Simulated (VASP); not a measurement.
Level of theory: PBE GGA, VASP's PBE PAW potentials (set 64) (plane waves; VASP 6.6.1).

The input files of a VASP run:

File POSCAR:
```
CuAu
1
    2.7936860000     0.0000000000     0.0000000000
    0.0000000000     2.7936860000     0.0000000000
    0.0000000000     0.0000000000     3.5099780000
Cu Au
1 1
Direct
  0.4945140000   0.4953120000   0.5034670000
  0.0054860000   0.0046880000  -0.0034670000
```

**KPOINTS**
```
Automatic mesh
0
Gamma
9 9 7
0 0 0
```

INCAR:
```
ALGO = Normal
EDIFF = 1E-6
ENCUT = 300
GGA = PE
ISIF = 2
ISMEAR = -1
LASPH = T
LCHARG = F
LMAXMIX = 6
LREAL = F
LWAVE = F
NELM = 100
PREC = Accurate
SIGMA = 0.1
SYSTEM = CuAu
```

POTCAR, in this order: Cu Au (PBE.64 set). Program: vasp_std.

Output

**OUTCAR**
```
 ion  position               nearest neighbor table
   1  0.495  0.495  0.503-   2 2.60   2 2.62   2 2.63   2 2.63   2 2.66   2 2.66   2 2.66   2 2.69
  LATTYP: Found a simple tetragonal cell.
 ALAT       =     2.7936860000
 C/A-ratio  =     1.2563967461
 Subroutine PRICEL returns:
 Original cell was already a primitive cell.
 Subroutine GETGRP returns: Found  1 space group operations
The static configuration has the point symmetry C_1 .
The dynamic configuration has the point symmetry C_1 .
 Subroutine INISYM returns: Found  1 space group operations
 Subroutine IBZKPT returns following result:
 Found    284 irreducible k-points:

 Following reciprocal coordinates:
            Coordinates               Weight
  0.000000  0.000000  0.000000      1.000000
  0.111111  0.000000  0.000000      2.000000
  0.000000  0.111111  0.000000      2.000000
  0.222222  0.000000  0.000000      2.000000
  0.000000  0.222222  0.000000      2.000000
  0.333333  0.000000  0.000000      2.000000
  0.000000  0.333333  0.000000      2.000000
  0.444444  0.000000  0.000000      2.000000
  0.000000  0.444444  0.000000      2.000000
...
```

**OSZICAR**
```
       N       E                     dE             d eps       ncg     rms          rms(c)
DAV:   1     0.907269336297E+02    0.90727E+02   -0.80286E+03  9382   0.134E+03
DAV:   2    -0.553674383125E+01   -0.96264E+02   -0.91858E+02  8744   0.259E+02
DAV:   3    -0.791787548691E+01   -0.23811E+01   -0.23647E+01 10782   0.481E+01
DAV:   4    -0.794319400025E+01   -0.25319E-01   -0.25315E-01  9602   0.426E+00
DAV:   5    -0.794400729040E+01   -0.81329E-03   -0.81328E-03 12682   0.826E-01    0.130E+01
DAV:   6    -0.735020398536E+01    0.59380E+00   -0.76074E+00  8548   0.781E+01    0.567E+00
DAV:   7    -0.704585737903E+01    0.30435E+00   -0.31803E+00 10501   0.836E+01    0.648E+00
DAV:   8    -0.696678231623E+01    0.79075E-01   -0.32066E-01 10334   0.155E+01    0.290E+00
DAV:   9    -0.695924042529E+01    0.75419E-02   -0.24550E-02 13515   0.352E+00    0.139E-01
DAV:  10    -0.695898923577E+01    0.25119E-03   -0.25666E-03 10627   0.653E-01    0.795E-02
DAV:  11    -0.695898905718E+01    0.17859E-06   -0.64305E-05 10880   0.884E-02    0.432E-02
DAV:  12    -0.695898410417E+01    0.49530E-05   -0.20709E-06  8050   0.518E-02    0.223E-03
DAV:  13    -0.695898392336E+01    0.18081E-06   -0.71739E-07  5401   0.199E-02
   1 F= -.69589839E+01 E0= -.69520658E+01  d E =-.138362E-01
```

OUTCAR:
```
------------------------ aborting loop because EDIFF is reached ----------------------------------------
  FORCE on cell =-STRESS in cart. coord.  units (eV):
  Direction    XX          YY          ZZ          XY          YZ          ZX
  --------------------------------------------------------------------------------------
  Total        2.4043900      2.4076957      2.6932517      0.0122740     -0.0182273     -0.0212320
  in kB      140.6228576    140.8161919    157.5171888      0.7178565     -1.0660396     -1.2417736
  external PRESSURE =     146.3187461 kB  Pullay stress =       0.0000000 kB
  volume of cell :       27.39
      direct lattice vectors                 reciprocal lattice vectors
     2.793686000  0.000000000  0.000000000     0.357950034  0.000000000  0.000000000
     0.000000000  2.793686000  0.000000000     0.000000000  0.357950034  0.000000000
     0.000000000  0.000000000  3.509978000     0.000000000  0.000000000  0.284902071
 POSITION                                       TOTAL-FORCE (eV/Angst)
 -----------------------------------------------------------------------------------
      1.38152      1.38375      1.76716         0.161530      0.138078     -0.233719
      0.01533      0.01310      3.49781        -0.161530     -0.138078      0.233719
 -----------------------------------------------------------------------------------
    total drift:                               -0.001494     -0.001419      0.000803
  FREE ENERGIE OF THE ION-ELECTRON SYSTEM (eV)
  ---------------------------------------------------
  free  energy   TOTEN  =        -6.9589839234 eV

  energy  without entropy=       -6.9451477727  energy(sigma->0) =       -6.95206585
```
(Selected blocks of OUTCAR.)

At this cut-off the stress carries a Pulay error, which pulls relaxed volumes low.

The structure comes from a computed database's CuAu entry; how it stands against other phases isn't given here. The cell is compressed on purpose: the entry's lattice lengths are scaled by 0.98, hence most of the large positive pressure. It was not relaxed at this level, and atoms are displaced from their ideal sites.
